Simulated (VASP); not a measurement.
VASP runs on BeSe (space group F-43m) share one base input (PBE GGA, plane waves, VASP's PBE PAW potentials (set 64)) and change the settings named in each case.

### INCAR
```
ALGO = Normal
EDIFF = 1E-6
ENCUT = 300
GGA = PE
ISIF = 2
ISMEAR = 0
LASPH = T
LCHARG = F
LMAXMIX = 4
LREAL = F
LWAVE = F
NELM = 100
PREC = Accurate
SIGMA = 0.01
SYSTEM = BeSe
```

File KPOINTS:
```
Automatic mesh
0
Gamma
11 11 11
0 0 0
```

File POSCAR:
```
BeSe
1
    0.0000000000     2.5986990000     2.5986990000
    2.5986990000     0.0000000000     2.5986990000
    2.5986990000     2.5986990000     0.0000000000
Be Se
1 1
Direct
  0.0000000000   0.0000000000   0.0000000000
  0.2500000000   0.2500000000   0.2500000000
```

POTCAR, in this order: Be Se (PBE.64 set). Program: vasp_std.

```tsv
change	E (eV/atom)	P (GPa)	gap on the mesh (eV)
base run	-4.4286	-0.65	2.74
GGA = PS	-4.7182	-2.66	2.59
GGA_COMPAT = .FALSE., LNONCOLLINEAR = .TRUE., LSORBIT = .TRUE., MAGMOM = 0.0 0.0 0.0 0.0 0.0 0.0, program vasp_ncl	-4.4369	-0.63	2.60
KPOINTS 6×6×6 Γ-centred mesh	-4.4265	-0.61	2.69
```
 Energies of different potentials or functionals have different zeros. The gap is indirect, and the 11×11×11 mesh misses the X point, where the 6×6×6 mesh finds a lower conduction-band edge. The wider gap on the denser mesh is thus a sampling artefact, not better convergence.

The structure comes from a computed database's BeSe entry; how it stands against other phases isn't given here. The cell was not relaxed at this level.
